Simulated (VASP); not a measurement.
Set up this calculation in VASP 6.6.1, as an ASE script.

```
Task                   : equation of state
Functional             : vdW-DF-cx
Potentials or basis    : VASP PAW PBE potentials, release 64 (Ti_sv_GW, Ta_sv_GW)
Cutoff                 : 550 eV
k mesh                 : 11 × 11 × 3
Occupations            : fermi-dirac, width 0.02 eV
Spin                   : no spin polarisation
Further INCAR settings : ALGO = Normal; EDIFF = 1.00e-07
```

TaTi3:

```
CELL_PARAMETERS angstrom
1.53214 -2.14667 0.00000
1.53214 2.14667 0.00000
0.00000 0.00000 8.64421
ATOMIC_POSITIONS crystal
Ti 0.50000 0.50000 0.75904
Ti 0.50000 0.50000 0.24096
Ti 0.00000 0.00000 0.50000
Ta 0.00000 0.00000 0.00000
```

The cell was built by a generator and needn't be a form met in nature.

These files were run (other wordings do the same):

run.py

```python
from ase.calculators.vasp import Vasp
from ase.eos import EquationOfState
from ase.io import Trajectory
from ase.spacegroup import crystal
from ase.units import GPa

atoms = crystal(
    ['Ti', 'Ti', 'Ta'],
    basis=[[0.5, 0.0, 0.75904006], [0.0, 0.0, 0.5], [0.0, 0.0, 0.0]],
    spacegroup=65,
    setting=1,
    cellpar=[3.06427382, 4.29333698, 8.64420804, 90.0, 90.0, 90.0],
    primitive_cell=True,
)
calc = Vasp(
    directory='calc',
    xc='vdw-df-cx',
    pp='PBE',
    setups='gw',
    prec='Accurate',
    encut=550,
    ediff=1e-07,
    ismear=-1,
    sigma=0.02,
    lreal=False,
    lasph=True,
    nelm=100,
    algo='Normal',
    isif=2,
    lwave=False,
    lcharg=False,
    kpts=[11, 11, 3],
    gamma=True,
)
atoms.calc = calc
cell = atoms.cell.copy()
volumes, energies = [], []
traj = Trajectory('eos.traj', 'w')
for x in [0.94, 0.96, 0.98, 1.0, 1.02, 1.04, 1.06]:
    atoms.set_cell(cell * x ** (1 / 3), scale_atoms=True)
    volumes.append(atoms.get_volume())
    energies.append(atoms.get_potential_energy())
    traj.write(atoms)
    print(f'{x:5.2f} {volumes[-1]:12.5f} {energies[-1]:14.6f}')

v0, e0, B = EquationOfState(volumes, energies, eos='birchmurnaghan').fit()
print(f'V0 = {v0:.4f} A^3, E0 = {e0:.6f} eV, B = {B / GPa:.2f} GPa')
```

Potentials or basis: VASP PAW PBE potentials, release 64 (Ti_sv_GW, Ta_sv_GW).

Command:

```console
$ python run.py
```

Results of the run:

```
Equilibrium volume : outside the volumes run
```

Caveat: the PAW data sets were made with another functional, which shifts forces and pressure a little.

Wall time 22 min on 1 thread of AMD EPYC 9R45 96-Core Processor (Zen 5) (shared host), peak memory 0.5 GiB.
